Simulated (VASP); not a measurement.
A 71-atom supercell of GaN (wurtzite) holds N vacancy in charge state -1. It is relaxed twice, with the total moment held at 0 and at 2 μB. Computed with PBE GGA, VASP's PBE PAW potentials (set 64) (plane waves; VASP). Settings: PREC = Normal, LREAL = Auto, ISYM = 0, NELECT = 284.0, EDIFF = 1E-5, 400 eV cut-off, 1×1×1 Γ-centred mesh, Gaussian smearing of 0.050 eV, potentials Ga N.

The cell is charged, with a uniform compensating background. The supercell is sampled at Γ alone, which is coarse: total energies, pressure and levels can be off, energies of defects by several tenths of an eV.

Problem. Which spin state lies lower, and by how much?

Solution. The state with 0 μB lies lower, by 0.55 eV.

The cell is a supercell with a defect, built from GaN (wurtzite).
